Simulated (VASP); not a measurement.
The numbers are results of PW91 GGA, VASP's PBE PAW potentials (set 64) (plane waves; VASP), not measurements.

A VASP calculation is set up with these files.

**KPOINTS**
```
k-points along high-symmetry lines
10
Line-mode
Reciprocal
  0.000000   0.000000   0.000000 ! GAMMA
  0.500000  -0.000000   0.000000 ! M

  0.500000  -0.000000   0.000000 ! M
  0.333333   0.333333   0.000000 ! K

  0.333333   0.333333   0.000000 ! K
  0.000000   0.000000   0.000000 ! GAMMA

  0.000000   0.000000   0.000000 ! GAMMA
  0.000000   0.000000   0.500000 ! A

  0.000000   0.000000   0.500000 ! A
  0.500000  -0.000000   0.500000 ! L

  0.500000  -0.000000   0.500000 ! L
  0.333333   0.333333   0.500000 ! H

  0.333333   0.333333   0.500000 ! H
  0.000000   0.000000   0.500000 ! A

  0.500000  -0.000000   0.500000 ! L
  0.500000  -0.000000   0.000000 ! M

  0.333333   0.333333   0.500000 ! H
  0.333333   0.333333   0.000000 ! K
```

### INCAR
```
! general
SYSTEM =WC
PREC   =Accurate
ENCUT  =520
LREAL  =.FALSE.
LASPH  =.TRUE.
ICHARG =11

! electronic loop
EDIFF  =1E-7
NELM   =100
ALGO   =Normal
LMAXMIX=6

! smearing
ISMEAR =0
SIGMA  =0.05

! functional
GGA    =91

! output
LWAVE  =.FALSE.
LCHARG =.FALSE.
LORBIT =11
```

POSCAR:
```
WC
1
    1.4653422228    -2.5380472569    -0.0000000000
    1.4653422228     2.5380472569     0.0000000000
    0.0000000000    -0.0000000000     2.8519455111
W C
1 1
Direct
  0.0000000000   0.0000000000   0.0000000000
  0.3333330000   0.6666670000   0.5000000000
```

POTCAR, in this order: W_sv C (PBE.64 set). Program: vasp_std. Read from the step before: CHGCAR.

The run wrote:

OUTCAR:
```
 ion  position               nearest neighbor table
   1  0.000  0.000  0.000-   2 2.21   2 2.21   2 2.21   2 2.21   2 2.21   2 2.21
   2  0.333  0.667  0.500-   1 2.21   1 2.21   1 2.21   1 2.21   1 2.21   1 2.21
  LATTYP: Found a hexagonal cell.
 ALAT       =     2.9306845119
 C/A-ratio  =     0.9731328976
 Subroutine PRICEL returns:
 Original cell was already a primitive cell.
 Subroutine GETGRP returns: Found 12 space group operations
The static configuration has the point symmetry D_3h.
The dynamic configuration has the point symmetry D_3h.
 Subroutine INISYM returns: Found 12 space group operations
   k-points           NKPTS =     90   k-points in BZ     NKDIM =     90   number of bands    NBANDS=     13
   number of dos      NEDOS =    301   number of ions     NIONS =      2
   total plane-waves  NPLWV =  13824
   dimension x,y,z NGX =    24 NGY =   24 NGZ =   24
   dimension x,y,z NGXF=    48 NGYF=   48 NGZF=   48
   ions per type =               1   1
   PREC   = accura    normal or accurate (medium, high low for compatibility)
   ISTART =      0    job   : 0-new  1-cont  2-samecut
   ICHARG =     11    charge: 1-file 2-atom 10-const
   ISPIN  =      1    spin polarized calculation?
   LNONCOLLINEAR =      F non collinear calculations
   LSORBIT =      F    spin-orbit coupling
   INIWAV =      1    electr: 0-lowe 1-rand  2-diag
   ENCUT  =  520.0 eV  38.22 Ry    6.18 a.u.   5.45  5.45  5.30*2*pi/ulx,y,z
   NELM   =    100;   NELMIN=  2; NELMDL= -5     # of ELM steps
   EDIFF  = 0.1E-06   stopping-criterion for ELM
   LREAL  =      F    real-space projection
   NLSPLINE    = F    spline interpolate recip. space projectors
   LMAXMIX     =    6 max onsite mixed and CHGCAR
   VOSKOWN=      0    Vosko Wilk Nusair interpolation
   EDIFFG = 0.1E-05   stopping-criterion for IOM
   NSW    =      0    number of steps for IOM
   NBLOCK =      1;   KBLOCK =      1    inner block; outer block
   IBRION =     -1    ionic relax: 0-MD 1-quasi-New 2-CG
   NFREE  =      0    steps in history (QN), initial steepest desc. (CG)
   ISIF   =      2    stress and relaxation
   ISYM   =      2    0-nonsym 1-usesym 2-fastsym
   TEIN   =    0.0    initial temperature
   TEBEG  =    0.0;   TEEND  =   0.0 temperature during run
   SMASS  =  -3.00    Nose mass-parameter (am)
   PSTRESS=    0.0 pullay stress
   NELECT =      18.0000    total number of electrons
   EFERMI =   0.00;   METHOD = LEGACY
   ISMEAR =     0;   SIGMA  =   0.05  broadening in eV -4-tet -1-fermi 0-gaus
   IALGO  =     38    algorithm
   LDIAG  =      T    sub-space diagonalisation (order eigenvalues)
   IMIX   =      4    mixing-type and parameters
     AMIX     =   0.40;   BMIX     =  1.00
     AMIX_MAG =   1.60;   BMIX_MAG =  1.00
     AMIN     =   0.10
   GGA     = 91    functional components
   VOSKOWN =     0    Vosko Wilk Nusair interpolation
   LHFCALC =     F    Hartree Fock is set to
   LHFONE  =     F    Hartree Fock one center treatment
   AEXX    =    0.0000 exact exchange contribution
   IVDW    =     0    specifies the selected vdW correction
   LEPSILON=     F    determine dielectric tensor
   LRPA    =     F    only Hartree local field effects (RPA)
  energy-cutoff  :      520.00
  volume of cell :       21.21
      direct lattice vectors                 reciprocal lattice vectors
     1.465342223 -2.538047257  0.000000000     0.341217220 -0.197001848  0.000000000
     1.465342223  2.538047257  0.000000000     0.341217220  0.197001848  0.000000000
     0.000000000  0.000000000  2.851945511     0.000000000  0.000000000  0.350637835
 k-point     1 :   0.0000 0.0000 0.0000  plane waves:     599
 k-point     2 :   0.0556 0.0000 0.0000  plane waves:     587
 k-point     3 :   0.1111 0.0000 0.0000  plane waves:     579
 k-point     4 :   0.1667 0.0000 0.0000  plane waves:     573
 k-point     5 :   0.2222 0.0000 0.0000  plane waves:     575
 k-point     6 :   0.2778 0.0000 0.0000  plane waves:     579
 k-point     7 :   0.3333 0.0000 0.0000  plane waves:     572
 k-point     8 :   0.3889 0.0000 0.0000  plane waves:     570
 k-point     9 :   0.4444 0.0000 0.0000  plane waves:     568
...
```

### OSZICAR
```
       N       E                     dE             d eps       ncg     rms          rms(c)
DAV:   1     0.111865516492E+03    0.11187E+03   -0.10012E+04  2348   0.155E+03
DAV:   2    -0.177863546930E+02   -0.12965E+03   -0.12574E+03  2680   0.379E+02
DAV:   3    -0.213748977460E+02   -0.35885E+01   -0.35119E+01  2866   0.580E+01
DAV:   4    -0.214111318007E+02   -0.36234E-01   -0.36182E-01  2575   0.611E+00
DAV:   5    -0.214114956007E+02   -0.36380E-03   -0.36377E-03  2758   0.616E-01
DAV:   6    -0.214115015211E+02   -0.59204E-05   -0.59204E-05  2633   0.801E-02
DAV:   7    -0.214115016614E+02   -0.14035E-06   -0.14112E-06  2810   0.115E-02
DAV:   8    -0.214115016656E+02   -0.41157E-08   -0.36122E-08  1853   0.184E-03
   1 F= -.21411502E+02 E0= -.21410526E+02  d E =-.195068E-02
```

OUTCAR:
```
 val. band max:       11.0159798998   @ k =   0.0000   0.0000   0.1667

 cond. band min:      11.0466160764   @ k =   0.5000   0.0000   0.5000



 k-point     1 :       0.0000    0.0000    0.0000
  band No.  band energies     occupation
      1     -62.9075      2.00000
      2     -27.1164      2.00000
      3     -27.0328      2.00000
      4     -27.0328      2.00000
      5      -3.4718      2.00000
      6       6.5694      2.00000
      7       7.4831      2.00000
      8       7.4831      2.00000
      9      10.8753      1.99999
     10      13.8725      0.00000
     11      13.8725      0.00000
     12      16.2506      0.00000
     13      16.2506      0.00000

 k-point     2 :       0.0556    0.0000    0.0000
  band No.  band energies     occupation
      1     -62.9058      2.00000
      2     -27.1133      2.00000
      3     -27.0569      2.00000
      4     -27.0383      2.00000
      5      -3.3928      2.00000
      6       6.5979      2.00000
      7       7.3669      2.00000
      8       7.5571      2.00000
      9      10.6213      2.00000
     10      13.8443      0.00000
     11      14.1537      0.00000
     12      16.0789      0.00000
     13      16.1935      0.00000

 k-point     3 :       0.1111    0.0000    0.0000
  band No.  band energies     occupation
      1     -62.9012      2.00000
      2     -27.1258      2.00000
      3     -27.1045      2.00000
      4     -27.0540      2.00000
      5      -3.1620      2.00000
      6       6.5593      2.00000
      7       7.1824      2.00000
      8       7.7735      2.00000
      9      10.0545      2.00000
     10      13.7642      0.00000
     11      14.7921      0.00000
     12      15.6403      0.00000
     13      16.0377      0.00000

 k-point     4 :       0.1667    0.0000    0.0000
  band No.  band energies     occupation
      1     -62.8940      2.00000
      2     -27.2299      2.00000
      3     -27.0909      2.00000
      4     -27.0779      2.00000
...
```

The density is held fixed in this step, so its total energy and stress have no physical meaning. Unless said otherwise, spin-orbit coupling is left out, though it shifts the bands of the heavy elements here.

The compound is WC in the wc structure. It was relaxed first. It is a metal at this level: the "val. band max" and "cond. band min" in the log are only the sampled levels just below and above the Fermi level, and their difference is no band gap.
